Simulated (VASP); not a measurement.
A 63-atom supercell of SiC (zinc blende) holds Mo on the Si site with a neighbouring C vacancy in charge state -1. Its energy is computed twice, with the total moment held at 1 and at 3 μB, each time at fixed atomic positions from PBE, which differ between the two states (no relaxation with the hybrid). Level of theory: HSE06 screened hybrid, VASP's PBE PAW potentials (set 64) (plane waves; VASP 6.6.1). Settings: PREC = Normal, LREAL = Auto, ISYM = 0, NELECT = 255.0, EDIFF = 1E-5, 400 eV cut-off, 1×1×1 Γ-centred mesh, Gaussian smearing of 0.050 eV, potentials Si C Mo.

The cell is charged, with a uniform compensating background. The supercell is sampled at Γ alone, which is coarse: total energies, pressure and levels can be off, energies of defects by several tenths of an eV.

Which spin state lies lower, and by how much?

The state with 1 μB lies lower, by 0.16 eV in this cell at Γ alone.

The cell is a supercell with a defect, built from SiC (zinc blende). The cell's shape comes from a PBE relaxation.
